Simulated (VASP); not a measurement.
These are r2SCAN meta-GGA, VASP's PBE PAW potentials (set 64) (plane waves; VASP) values and carry that method's errors.

Gaps are without spin-orbit coupling.

```json
{
  "volume_per_atom": "14.97 Å³/atom",
  "band gap (over mesh and band path)": "3.66 eV",
  "smallest direct gap (over mesh and band path)": "3.92 eV"
}
```

### Question
Which relaxed crystal gives these values?
A) SrBrF, P4/nmm (129)
B) BaZrO3, Pm-3m (221)
C) ZrO2, Pca2_1 (29)
D) MgSe, Fm-3m (225)

### Answer
B, BaZrO3, Pm-3m (221)
